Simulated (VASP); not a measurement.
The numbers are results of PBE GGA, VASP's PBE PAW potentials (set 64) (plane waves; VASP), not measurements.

VASP input:

**INCAR**
```
SYSTEM = AlB2
PREC = Accurate; ENCUT = 600; LREAL = .FALSE.
LASPH = .TRUE.
EDIFF = 1E-7; NELM = 100; ALGO = Normal
ISMEAR = 1; SIGMA = 0.1
GGA = PE
ISIF = 2
LWAVE = .FALSE.; LCHARG = .FALSE.
```

### KPOINTS
```
Automatic mesh
0
Gamma
12 12 8
0 0 0
```

### POSCAR
```
AlB2
3.2922170
  0.4565800863  -0.7908197664   0.0000000000
  0.4565800863   0.7908197664   0.0000000000
  0.0000000000   0.0000000000   1.0000000611
Al B
1 2
Direct
  1.0384090912   0.9615909088   1.0000000000
  0.3333330000   0.6666670000   0.5000000000
  0.6666670000   0.3333330000   0.5000000000
```

POTCAR, in this order: Al B (PBE.64 set). Program: vasp_std.

**Question.** What does the run give for the energy per atom (σ→0), pressure, largest force, band gap (on the k-mesh)?

**Answer.** 
energy per atom (σ→0): -5.738 eV/atom
band gap (on the k-mesh): none (metal, semimetal or under 0.01 eV)
pressure: 24.2 kbar
largest force: 0.735 eV/Å

### OSZICAR
```
...
DAV:   6    -0.174151751516E+02    0.13982E+01   -0.30752E+00  4000   0.104E+01    0.259E+00
DAV:   7    -0.172173272129E+02    0.19785E+00   -0.98291E-01  4616   0.584E+00    0.899E-01
DAV:   8    -0.172149472072E+02    0.23800E-02   -0.15048E-02  3840   0.136E+00    0.175E-01
DAV:   9    -0.172147927278E+02    0.15448E-03   -0.11929E-03  5016   0.225E-01    0.700E-02
DAV:  10    -0.172147932486E+02   -0.52077E-06   -0.33215E-05  4264   0.522E-02    0.191E-02
DAV:  11    -0.172147939176E+02   -0.66906E-06   -0.16406E-06  5336   0.128E-02    0.320E-03
DAV:  12    -0.172147938853E+02    0.32331E-07   -0.24333E-07  3848   0.341E-03
   1 F= -.17214794E+02 E0= -.17214817E+02  d E =0.686235E-04
```

The compound is AlB2 in the AlB2 type structure. This cell was strained or had an atom moved on purpose. The electron count is odd and the run is not spin-polarised, which forces a metal.
